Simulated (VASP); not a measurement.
# Dy2Be3O (P-6m2) in VASP: notebook

Runs on Dy2Be3O. Level: PBE. Tasks: single point, relaxation of cell and atoms.

Program: VASP 6.6.1. These are calculated values, not measurements. Logs are shortened: lines on timing, memory, paths and dates and some standing lists are left out, and cuts for length are marked.

### 1 The cell of the first run

Symmetry: P-6m2, No. 187, hexagonal system. Conventional cell: a = 4.909 Å, b = 4.909 Å, c = 4.157 Å, α = 90.00°, β = 90.00°, γ = 120.00°. Dy (site symmetry -6m2) has 3 Dy at 2.83 Å and 12 Be at 2.94 to 3.51 Å and 6 O at 3.51 Å within 3.7 Å. Within 3.0 Å of Dy (site symmetry -6m2) lie 8 Be at 2.08 to 2.94 Å and 3 Dy at 2.83 Å. Be (site symmetry 3m) has 1 O at 1.30 Å and 1 Be at 1.56 Å within 1.7 Å. Within 2.9 Å of Be (site symmetry -6m2) lie 2 Dy at 2.08 Å and 3 O at 2.83 Å. O (site symmetry -6m2) has 2 Be at 1.30 Å within 1.7 Å.

The cell was built from a structure type or drawn by symmetry, and may not be a known phase.

### 2 Single point, PBE

Input file INCAR:

```
PREC     = Accurate       # precision mode
ENCUT    = 600            # plane-wave cutoff, eV
EDIFF    = 1E-6           # SCF threshold, eV
ISMEAR   = 0              # smearing method
SIGMA    = 0.1            # smearing width, eV
LREAL    = F              # projectors in reciprocal space
LASPH    = T              # aspherical terms in the spheres
NELM     = 200            # most SCF steps
ALGO     = Normal         # electronic algorithm
ISIF     = 2              # what is computed and relaxed
LWAVE    = F              # write WAVECAR
LCHARG   = F              # write CHGCAR
GGA      = PE             # functional
NBANDS   = 24             # bands
GGA_COMPAT= F            
LMAXMIX  = 6              # l up to which the mixer works
```

Input file KPOINTS:

```
Automatic mesh
0
Gamma
  6 6 4
```

Input file POSCAR:

```
Dy2Be3O
1.0
    4.9087345500      0.0000000000      0.0000000000
   -2.4543672700      4.2510888200      0.0000000000
    0.0000000000      0.0000000000      4.1571204200
Dy Be O
2 3 1
Direct
    0.6666666700      0.3333333300      0.0000000000
    0.0000000000      0.0000000000      0.0000000000
    0.3333333300      0.6666666700      0.1875652500
    0.3333333300      0.6666666700      0.8124347500
    0.0000000000      0.0000000000      0.5000000000
    0.3333333300      0.6666666700      0.5000000000
```

Potentials or basis: VASP PAW PBE potentials, release 64 (Dy_3, Be, O), 4f in core.

Launch:

```
cat potpaw_PBE.64/Dy_3/POTCAR potpaw_PBE.64/Be/POTCAR potpaw_PBE.64/O/POTCAR > POTCAR
mpirun -np 1 vasp_std > vasp.out
```

OUTCAR:

```text
PREC = Accurate
   ENCUT = 600
   EDIFF = 1E-6
   ISMEAR = 0
   LREAL = F
   LASPH = T
   NELM = 200
   ISIF = 2
   GGA = PE

 ion  position               nearest neighbor table
   1  0.667  0.333  0.000-   2 2.83   2 2.83   2 2.83   4 2.94   3 2.94   4 2.94   3 2.94   4 2.94
                             3 2.94
   2  0.000  0.000  0.000-   5 2.08   5 2.08   1 2.83   1 2.83   1 2.83   4 2.94   3 2.94   3 2.94
                             4 2.94   3 2.94   4 2.94
   3  0.333  0.667  0.188-   6 1.30   4 1.56   2 2.94   1 2.94   1 2.94   2 2.94   2 2.94   1 2.94

   4  0.333  0.667  0.812-   6 1.30   3 1.56   2 2.94   1 2.94   1 2.94   2 2.94   2 2.94   1 2.94

   5  0.000  0.000  0.500-   2 2.08   2 2.08
   6  0.333  0.667  0.500-   3 1.30   4 1.30

  LATTYP: Found a hexagonal cell.
 ALAT       =     4.9087345500
 C/A-ratio  =     0.8468823029

  Lattice vectors:

 A1 = (   4.9087345500,   0.0000000000,   0.0000000000)
 A2 = (  -2.4543672700,   4.2510888200,   0.0000000000)
 A3 = (   0.0000000000,   0.0000000000,   4.1571204200)

Analysis of symmetry for initial positions (statically):
=====================================================================
 Subroutine PRICEL returns:
 Original cell was already a primitive cell.

 Routine SETGRP: Setting up the symmetry group for a
 hexagonal supercell.

 Subroutine GETGRP returns: Found 12 space group operations
 (whereof 12 operations were pure point group operations)
 out of a pool of 24 trial point group operations.

The static configuration has the point symmetry D_3h.

Analysis of symmetry for dynamics (positions and initial velocities):
=====================================================================
 Subroutine PRICEL returns:
 Original cell was already a primitive cell.

 Routine SETGRP: Setting up the symmetry group for a
 hexagonal supercell.

 Subroutine GETGRP returns: Found 12 space group operations
 (whereof 12 operations were pure point group operations)
 out of a pool of 24 trial point group operations.

The dynamic configuration has the point symmetry D_3h.

 Subroutine INISYM returns: Found 12 space group operations
 (whereof 12 operations are pure point group operations),
 and found     1 'primitive' translations

[... 96 lines left out ...]
   ENCUT  =  600.0 eV  44.10 Ry    6.64 a.u.   9.80  9.80  8.30*2*pi/ulx,y,z
   NELM   =    200;   NELMIN=  2; NELMDL= -5     # of ELM steps
   EDIFF  = 0.1E-05   stopping-criterion for ELM
   LREAL  =      F    real-space projection
   EDIFFG = 0.1E-04   stopping-criterion for IOM
   NSW    =      0    number of steps for IOM
   IBRION =     -1    ionic relax: 0-MD 1-quasi-New 2-CG
   NFREE  =      0    steps in history (QN), initial steepest desc. (CG)
   ISIF   =      2    stress and relaxation
   ISYM   =      2    0-nonsym 1-usesym 2-fastsym
   POTIM  = 0.5000    time-step for ionic-motion
   TEBEG  =    0.0;   TEEND  =   0.0 temperature during run
   PSTRESS=    0.0 pullay stress
   NELECT =      30.0000    total number of electrons
   NUPDOWN=      -1.0000    fix difference up-down
   EMIN   =  10.00;   EMAX   =-10.00  energy-range for DOS
   EFERMI =   0.00;   METHOD = LEGACY
   ISMEAR =     0;   SIGMA  =   0.10  broadening in eV -4-tet -1-fermi 0-gaus
   EFERMI_NEDOS =   21; number of points for ismear=-14 and -15
   IALGO  =     38    algorithm
   IMIX   =      4    mixing-type and parameters
     AMIX     =   0.40;   BMIX     =  1.00
     AMIX_MAG =   1.60;   BMIX_MAG =  1.00
  volume/ion in A,a.u.               =      14.46        97.57
  Fermi-wavevector in a.u.,A,eV,Ry     =   1.149109  2.171501 17.965826  1.320451
  Thomas-Fermi vector in A             =   2.285780
   LORBIT       =      0    0 simple, 1 ext, 2 COOP (PROOUT), +10 PAW based schemes
   GGA     = PE    functional components
   LHFCALC =     F    Hartree Fock is set to
   AEXX    =    0.0000 exact exchange contribution
   IVDW    =     0    specifies the selected vdW correction
   LEPSILON=     F    determine dielectric tensor
   LRPA    =     F    only Hartree local field effects (RPA)
 non-spin polarized calculation
 Gauss-broadening in eV      SIGMA  =   0.10
  energy-cutoff  :      600.00
  volume of cell :       86.75
 maximum number of plane-waves:      2914
 NGX is ok and might be reduce to    40
   NGX = 19   NGY = 19   NGZ = 17

 number of electron      30.0000000 magnetization

 Free energy of the ion-electron system (eV)
  ---------------------------------------------------
  ext. energy  EPLUGINS =         0.00000000
  ---------------------------------------------------
  free energy    TOTEN  =       -19.66076335 eV

  energy without entropy =      -19.64034294  energy(sigma->0) =      -19.65055314

 E-fermi :   4.0013     XC(G=0): -10.3479

 val. band max:        3.9911174226   @ k =   0.3333   0.1667   0.5000
 cond. band min:       4.0698500609   @ k =   0.5000  -0.0000   0.0000
 fundamental gap:      0.0787326383
 Fermi energy:         4.0012572433

 k-point     1 :       0.0000    0.0000    0.0000
  band No.  band energies     occupation
      1     -19.8130      2.00000
      2     -19.8130      2.00000
      3     -19.3305      2.00000
      4     -18.5767      2.00000
      5     -17.9706      2.00000
      6     -17.9706      2.00000
[... 556 lines left out ...]
     23       8.8389      0.00000
     24       8.9796      0.00000

------------------------ aborting loop because EDIFF is reached ----------------------------------------

  FORCE on cell =-STRESS in cart. coord.  units (eV):
  Direction    XX          YY          ZZ          XY          YZ          ZX
  --------------------------------------------------------------------------------------
  -------------------------------------------------------------------------------------
  Total        6.1835785      6.1835785     40.8379674      0.0000000      0.0000000     -0.0000000
  in kB      114.2057925    114.2057925    754.2448773      0.0000001      0.0000000     -0.0000000
  external PRESSURE =     327.5521541 kB  Pullay stress =       0.0000000 kB

 VOLUME and BASIS-vectors are now :
 -----------------------------------------------------------------------------
  energy-cutoff  :      600.00
  volume of cell :       86.75
      direct lattice vectors                 reciprocal lattice vectors
     4.908734550  0.000000000  0.000000000     0.203718492  0.117616926  0.000000000
    -2.454367270  4.251088820  0.000000000     0.000000000  0.235233852  0.000000000
     0.000000000  0.000000000  4.157120420     0.000000000  0.000000000  0.240551126

 POSITION                                       TOTAL-FORCE (eV/Angst)
 -----------------------------------------------------------------------------------
      2.45437      1.41703      0.00000         0.000000     -0.000000      0.000000
      0.00000      0.00000      0.00000         0.000000      0.000000      0.000000
     -0.00000      2.83406      0.77973        -0.000000     -0.000000      0.045676
     -0.00000      2.83406      3.37739        -0.000000      0.000000     -0.045676
      0.00000      0.00000      2.07856         0.000000      0.000000      0.000000
     -0.00000      2.83406      2.07856         0.000000      0.000000      0.000000
 -----------------------------------------------------------------------------------
    total drift:                                0.000036     -0.000021     -0.000000

  FREE ENERGIE OF THE ION-ELECTRON SYSTEM (eV)
  ---------------------------------------------------
  free  energy   TOTEN  =       -19.6607633473 eV

  energy  without entropy=      -19.6403429389  energy(sigma->0) =      -19.65055314
```

OSZICAR:

```text
N       E                     dE             d eps       ncg     rms          rms(c)
DAV:   1     0.205227330168E+03    0.20523E+03   -0.14510E+04  1008   0.129E+03
DAV:   2     0.256433532912E+01   -0.20266E+03   -0.19159E+03  1008   0.384E+02
DAV:   3    -0.237350595308E+02   -0.26299E+02   -0.24259E+02  1488   0.908E+01
DAV:   4    -0.248083618550E+02   -0.10733E+01   -0.10663E+01  1232   0.198E+01
DAV:   5    -0.248442143626E+02   -0.35853E-01   -0.35834E-01  1440   0.364E+00    0.259E+01
DAV:   6    -0.200030724316E+02    0.48411E+01   -0.22154E+01  1256   0.226E+01    0.145E+01
DAV:   7    -0.196961186222E+02    0.30695E+00   -0.26287E+00  1448   0.107E+01    0.963E+00
DAV:   8    -0.196626971742E+02    0.33421E-01   -0.32362E-01  1272   0.347E+00    0.341E+00
DAV:   9    -0.196649084876E+02   -0.22113E-02   -0.69229E-02  1464   0.201E+00    0.453E-01
DAV:  10    -0.196609696652E+02    0.39388E-02   -0.11575E-02  1392   0.744E-01    0.228E-01
DAV:  11    -0.196608629010E+02    0.10676E-03   -0.34679E-03  1264   0.361E-01    0.133E-01
DAV:  12    -0.196607825170E+02    0.80384E-04   -0.78914E-04  1392   0.170E-01    0.336E-02
DAV:  13    -0.196607629412E+02    0.19576E-04   -0.93030E-05  1464   0.587E-02    0.167E-02
DAV:  14    -0.196607633473E+02   -0.40619E-06   -0.93783E-06  1352   0.222E-02
   1 F= -.19660763E+02 E0= -.19650553E+02  d E =-.204204E-01
```

It took 22 s on 1 thread of Intel Xeon 6975P-C (Granite Rapids), shared host; peak memory 0.25 GiB.

What came out:

* Free energy: -19.6608 eV
* Pressure: 32.8 GPa
* Largest force: 0.046 eV/Å
* Band gap on the k mesh: zero (bands 15 and 16 overlap by 2.34 eV)

Forces on the atoms (eV/Å):
```
Dy   0.000  0.000  0.000
Dy   0.000  0.000  0.000
Be   0.000  0.000  0.046
Be   0.000  0.000 -0.046
Be   0.000  0.000  0.000
O    0.000  0.000  0.000
```

Caveat: the k points lie up to 0.38 Å⁻¹ apart, too coarse for converged energies and pressures of a metal; spin-orbit coupling is left out, which moves the levels of the heavy elements; the 4f electrons are frozen in the core, so they carry no moment and show no levels; the run has no spin polarisation.

(Part 1 of 4 ends here.)
